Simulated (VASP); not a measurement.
# ScPb3 (P6_3/mmc) in VASP: single point with PBEsol

Aim: the single point of ScPb3 with PBEsol.

Program: VASP 6.6.1. These are calculated values, not measurements. Logs are shortened: lines on timing, memory, paths and dates and some standing lists are left out, and cuts for length are marked.

## 1. The cell of the first run

Symmetry: P6_3/mmc, No. 194, hexagonal system. Conventional cell: a = 6.530 Å, b = 6.530 Å, c = 5.796 Å, α = 90.00°, β = 90.00°, γ = 120.00°. Within 4.3 Å of Sc (site symmetry -6m2) lie 12 Pb at 3.27 to 3.45 Å. Within 4.2 Å of Pb (site symmetry mm2) lie 8 Pb at 3.23 to 3.47 Å and 4 Sc at 3.27 to 3.45 Å.

## 2. Single point, PBEsol

Contents of INCAR:

```
SYSTEM = ScPb3
ALGO = Normal
EDIFF = 1E-6
ENCUT = 520
GGA = PS
ISIF = 2
ISMEAR = -1
LASPH = .TRUE.
LCHARG = .FALSE.
LREAL = .FALSE.
LWAVE = .FALSE.
NBANDS = 63
NELM = 100
PREC = Accurate
SIGMA = 0.1
```

Contents of KPOINTS:

```
k-points
0
G
  6 6 7
  0 0 0
```

Contents of POSCAR:

```
ScPb3
1.0
    3.2649978164      5.6551421046      0.0000000000
   -3.2649978164      5.6551421046      0.0000000000
    0.0000000000      0.0000000000      5.7958758867
Sc Pb
2 6
Direct
    0.3333333333      0.3333333333      0.2500000000
    0.6666666667      0.6666666667      0.7500000000
    0.8314548949      0.8314548949      0.2500000000
    0.1685451051      0.6629097898      0.7500000000
    0.3370902102      0.8314548949      0.2500000000
    0.1685451051      0.1685451051      0.7500000000
    0.8314548949      0.3370902102      0.2500000000
    0.6629097898      0.1685451051      0.7500000000
```

Potentials or basis: VASP PAW PBE potentials, release 64 (Sc_sv, Pb_d).

Launch:

```console
> cat potpaw_PBE.64/Sc_sv/POTCAR potpaw_PBE.64/Pb_d/POTCAR > POTCAR
> mpirun -np 1 vasp_std > vasp.out
```

OUTCAR:

```text
SYSTEM = ScPb3
   EDIFF = 1E-6
   ENCUT = 520
   GGA = PS
   ISIF = 2
   ISMEAR = -1
   LASPH = .TRUE.
   LREAL = .FALSE.
   NELM = 100
   PREC = Accurate

 ion  position               nearest neighbor table
   1  0.333  0.333  0.250-   5 3.27   7 3.27   3 3.27   3 3.27   5 3.27   7 3.27   6 3.45   6 3.45
                             8 3.45   4 3.45   4 3.45   8 3.45
   2  0.667  0.667  0.750-   4 3.27   8 3.27   6 3.27   6 3.27   4 3.27   8 3.27   3 3.45   3 3.45
                             5 3.45   7 3.45   5 3.45   7 3.45
   3  0.831  0.831  0.250-   5 3.23   7 3.23   1 3.27   1 3.27   5 3.30   7 3.30   2 3.45   2 3.45
                             8 3.47   4 3.47   4 3.47   8 3.47
   4  0.169  0.663  0.750-   6 3.23   8 3.23   2 3.27   2 3.27   6 3.30   8 3.30   1 3.45   1 3.45
                             5 3.47   5 3.47   3 3.47   3 3.47
   5  0.337  0.831  0.250-   3 3.23   7 3.23   1 3.27   1 3.27   3 3.30   7 3.30   2 3.45   2 3.45
                             4 3.47   4 3.47   6 3.47   6 3.47
   6  0.169  0.169  0.750-   4 3.23   8 3.23   2 3.27   2 3.27   4 3.30   8 3.30   1 3.45   1 3.45
                             5 3.47   7 3.47   5 3.47   7 3.47
   7  0.831  0.337  0.250-   3 3.23   5 3.23   1 3.27   1 3.27   3 3.30   5 3.30   2 3.45   2 3.45
                             8 3.47   8 3.47   6 3.47   6 3.47
   8  0.663  0.169  0.750-   6 3.23   4 3.23   2 3.27   2 3.27   6 3.30   4 3.30   1 3.45   1 3.45
                             7 3.47   7 3.47   3 3.47   3 3.47

  LATTYP: Found a hexagonal cell.
 ALAT       =     6.5299956328
 C/A-ratio  =     0.8875772991

  Lattice vectors:

 A1 = (   3.2649978164,  -5.6551421046,   0.0000000000)
 A2 = (   3.2649978164,   5.6551421046,   0.0000000000)
 A3 = (   0.0000000000,   0.0000000000,   5.7958758867)

Analysis of symmetry for initial positions (statically):
=====================================================================
 Subroutine PRICEL returns:
 Original cell was already a primitive cell.

 Routine SETGRP: Setting up the symmetry group for a
 hexagonal supercell.

 Subroutine GETGRP returns: Found 24 space group operations
 (whereof 12 operations were pure point group operations)
 out of a pool of 24 trial point group operations.

The static configuration has the point symmetry D_3d.
 The point group associated with its full space group is D_6h.

Analysis of symmetry for dynamics (positions and initial velocities):
=====================================================================
 Subroutine PRICEL returns:
 Original cell was already a primitive cell.

 Routine SETGRP: Setting up the symmetry group for a
 hexagonal supercell.

 Subroutine GETGRP returns: Found 24 space group operations
 (whereof 12 operations were pure point group operations)
 out of a pool of 24 trial point group operations.

The dynamic configuration has the point symmetry D_3d.
 The point group associated with its full space group is D_6h.

 Subroutine INISYM returns: Found 24 space group operations
 (whereof 12 operations are pure point group operations),
 and found     1 'primitive' translations

----------------------------------------------------------------------------------------

                                     Primitive cell

  volume of cell :     214.0304

  direct lattice vectors                    reciprocal lattice vectors
     3.264997816  5.655142105  0.000000000     0.153139459  0.088415108  0.000000000
    -3.264997816  5.655142105  0.000000000    -0.153139459  0.088415108  0.000000000
     0.000000000  0.000000000  5.795875887     0.000000000  0.000000000  0.172536476

  length of vectors
     6.529995633  6.529995633  5.795875887     0.176830216  0.176830216  0.172536476

  position of ions in fractional coordinates (direct lattice)
     0.333333333  0.333333333  0.250000000
     0.666666667  0.666666667  0.750000000
     0.831454895  0.831454895  0.250000000
     0.168545105  0.662909790  0.750000000
     0.337090210  0.831454895  0.250000000
     0.168545105  0.168545105  0.750000000
     0.831454895  0.337090210  0.250000000
     0.662909790  0.168545105  0.750000000

  ion indices of the primitive-cell ions
   primitive index   ion index
                 1           1
                 2           2
                 3           3
                 4           4
                 5           5
                 6           6
                 7           7
                 8           8

----------------------------------------------------------------------------------------

 KPOINTS: k-points

Automatic generation of k-mesh.
 Grid dimensions read from file:
 generate k-points for:    6    6    7

 Generating k-lattice:

  Cartesian coordinates                     Fractional coordinates (reciprocal lattice)
     0.025523243  0.014735851  0.000000000     0.166666667  0.000000000  0.000000000
    -0.025523243  0.014735851  0.000000000     0.000000000  0.166666667  0.000000000
     0.000000000  0.000000000  0.024648068     0.000000000  0.000000000  0.142857143

  Length of vectors
     0.029471703  0.029471703  0.024648068

  Shift w.r.t. Gamma in fractional coordinates (k-lattice)
     0.000000000  0.000000000  0.000000000

 Subroutine IBZKPT returns following result:
 ===========================================

 Found     28 irreducible k-points:

 Following reciprocal coordinates:
            Coordinates               Weight
  0.000000  0.000000  0.000000      1.000000
  0.166667  0.000000  0.000000      6.000000
  0.333333  0.000000  0.000000      6.000000
  0.500000  0.000000  0.000000      3.000000
  0.333333  0.166667  0.000000      6.000000
  0.500000  0.166667  0.000000     12.000000
[... 16 lines left out ...]
  0.166667  0.000000  0.428571     12.000000
  0.333333  0.000000  0.428571     12.000000
 [... further k-points ...]
   k-points           NKPTS =     28   k-points in BZ     NKDIM =     28   number of bands    NBANDS=     63
   number of dos      NEDOS =    301   number of ions     NIONS =      8
   total plane-waves  NPLWV = 120000
   dimension x,y,z NGX =    50 NGY =   50 NGZ =   48
   dimension x,y,z NGXF=   100 NGYF=  100 NGZF=   96
   ions per type =               2   6
   NGX,Y,Z   is equivalent  to a cutoff of  12.73, 12.73, 13.77 a.u.
   NGXF,Y,Z  is equivalent  to a cutoff of  25.46, 25.46, 27.54 a.u.
 SYSTEM =  ScPb3
   PREC   = accura    normal or accurate (medium, high low for compatibility)
   ISTART =      0    job   : 0-new  1-cont  2-samecut
   ICHARG =      2    charge: 1-file 2-atom 10-const
   ISPIN  =      1    spin polarized calculation?
   LNONCOLLINEAR =      F non collinear calculations
   LSORBIT =      F    spin-orbit coupling
   LASPH  =      T    aspherical Exc in radial PAW
   ENCUT  =  520.0 eV  38.22 Ry    6.18 a.u.  12.14 12.14 10.78*2*pi/ulx,y,z
   NELM   =    100;   NELMIN=  2; NELMDL= -5     # of ELM steps
   EDIFF  = 0.1E-05   stopping-criterion for ELM
   LREAL  =      F    real-space projection
   EDIFFG = 0.1E-04   stopping-criterion for IOM
   NSW    =      0    number of steps for IOM
   IBRION =     -1    ionic relax: 0-MD 1-quasi-New 2-CG
   NFREE  =      0    steps in history (QN), initial steepest desc. (CG)
   ISIF   =      2    stress and relaxation
   ISYM   =      2    0-nonsym 1-usesym 2-fastsym
   POTIM  = 0.5000    time-step for ionic-motion
   TEBEG  =    0.0;   TEEND  =   0.0 temperature during run
   PSTRESS=    0.0 pullay stress
   NELECT =     106.0000    total number of electrons
   NUPDOWN=      -1.0000    fix difference up-down
   EMIN   =  10.00;   EMAX   =-10.00  energy-range for DOS
   EFERMI =   0.00;   METHOD = LEGACY
   ISMEAR =    -1;   SIGMA  =   0.10  broadening in eV -4-tet -1-fermi 0-gaus
   EFERMI_NEDOS =   21; number of points for ismear=-14 and -15
   IALGO  =     38    algorithm
   IMIX   =      4    mixing-type and parameters
     AMIX     =   0.40;   BMIX     =  1.00
     AMIX_MAG =   1.60;   BMIX_MAG =  1.00
  volume/ion in A,a.u.               =      26.75       180.54
  Fermi-wavevector in a.u.,A,eV,Ry     =   1.295244  2.447656 22.825913  1.677657
  Thomas-Fermi vector in A             =   2.426776
   LORBIT       =      0    0 simple, 1 ext, 2 COOP (PROOUT), +10 PAW based schemes
   GGA     = PS    functional components
   LHFCALC =     F    Hartree Fock is set to
   AEXX    =    0.0000 exact exchange contribution
   IVDW    =     0    specifies the selected vdW correction
   LEPSILON=     F    determine dielectric tensor
   LRPA    =     F    only Hartree local field effects (RPA)
 non-spin polarized calculation
  energy-cutoff  :      520.00
  volume of cell :      214.03
 maximum number of plane-waves:      5786
 NGX is ok and might be reduce to    50
   NGX = 25   NGY = 25   NGZ = 21

 number of electron     106.0000008 magnetization

 Free energy of the ion-electron system (eV)
  ---------------------------------------------------
  ext. energy  EPLUGINS =         0.00000000
  ---------------------------------------------------
  free energy    TOTEN  =       -38.48333279 eV

  energy without entropy =      -38.32933773  energy(sigma->0) =      -38.40633526

 E-fermi :   7.2788     XC(G=0): -10.6175

 val. band max:        7.2781232773   @ k =   0.5000   0.1667   0.4286
 cond. band min:       7.3134647959   @ k =   0.3333   0.1667   0.1429
 fundamental gap:      0.0353415187
 Fermi energy:         7.2788444449

 k-point     1 :       0.0000    0.0000    0.0000
  band No.  band energies     occupation
      1     -42.8840      2.00000
      2     -42.8837      2.00000
      3     -21.6048      2.00000
      4     -21.6014      2.00000
      5     -21.5981      2.00000
      6     -21.5981      2.00000
[... 55 lines left out ...]
     62       9.1090      0.00000
     63       9.4560      0.00000

 k-point     2 :       0.1667    0.0000    0.0000
  band No.  band energies     occupation
      1     -42.8839      2.00000
      2     -42.8837      2.00000
      3     -21.6046      2.00000
      4     -21.6016      2.00000
      5     -21.5984      2.00000
      6     -21.5984      2.00000
[... 1507 lines left out ...]
     62       9.1286      0.00000
     63       9.8100      0.00000

 [... further k-points ...]

------------------------ aborting loop because EDIFF is reached ----------------------------------------

  FORCE on cell =-STRESS in cart. coord.  units (eV):
  Direction    XX          YY          ZZ          XY          YZ          ZX
  --------------------------------------------------------------------------------------
  -------------------------------------------------------------------------------------
  Total       -0.0300113     -0.0300113     -0.0138337      0.0000000      0.0000000     -0.0000000
  in kB       -0.2246568     -0.2246568     -0.1035556      0.0000000      0.0000000     -0.0000000
  external PRESSURE =      -0.1842897 kB  Pullay stress =       0.0000000 kB

 VOLUME and BASIS-vectors are now :
 -----------------------------------------------------------------------------
  energy-cutoff  :      520.00
  volume of cell :      214.03
      direct lattice vectors                 reciprocal lattice vectors
     3.264997816  5.655142105  0.000000000     0.153139459  0.088415108  0.000000000
    -3.264997816  5.655142105  0.000000000    -0.153139459  0.088415108  0.000000000
     0.000000000  0.000000000  5.795875887     0.000000000  0.000000000  0.172536476

 POSITION                                       TOTAL-FORCE (eV/Angst)
 -----------------------------------------------------------------------------------
      0.00000      3.77009      1.44897         0.000000      0.000000     -0.000000
      0.00000      7.54019      4.34691        -0.000000      0.000000      0.000000
      0.00000      9.40399      1.44897         0.000000     -0.000514     -0.000000
     -1.61410      4.70200      4.34691         0.000445     -0.000257      0.000000
     -1.61410      6.60829      1.44897         0.000445      0.000257     -0.000000
      0.00000      1.90629      4.34691         0.000000      0.000514      0.000000
      1.61410      6.60829      1.44897        -0.000445      0.000257     -0.000000
      1.61410      4.70200      4.34691        -0.000445     -0.000257      0.000000
 -----------------------------------------------------------------------------------
    total drift:                               -0.000000     -0.000000      0.000000

  FREE ENERGIE OF THE ION-ELECTRON SYSTEM (eV)
  ---------------------------------------------------
  free  energy   TOTEN  =       -38.4833327930 eV

  energy  without entropy=      -38.3293377292  energy(sigma->0) =      -38.40633526
```

Wall time 26 min (1 thread of Intel Xeon 8259CL, shared host); peak memory 0.51 GiB.

What came out:

* Free energy: -38.4833 eV
* Pressure: 0.0 GPa
* Band gap on the k mesh: zero (bands 53 and 54 overlap by 1.51 eV)

Caveat: the PAW data sets were made with another functional, which shifts forces and pressure a little; spin-orbit coupling is left out, which moves the levels of the heavy elements.

The gap in the log of VASP goes by the Fermi energy; the results here count the filled bands.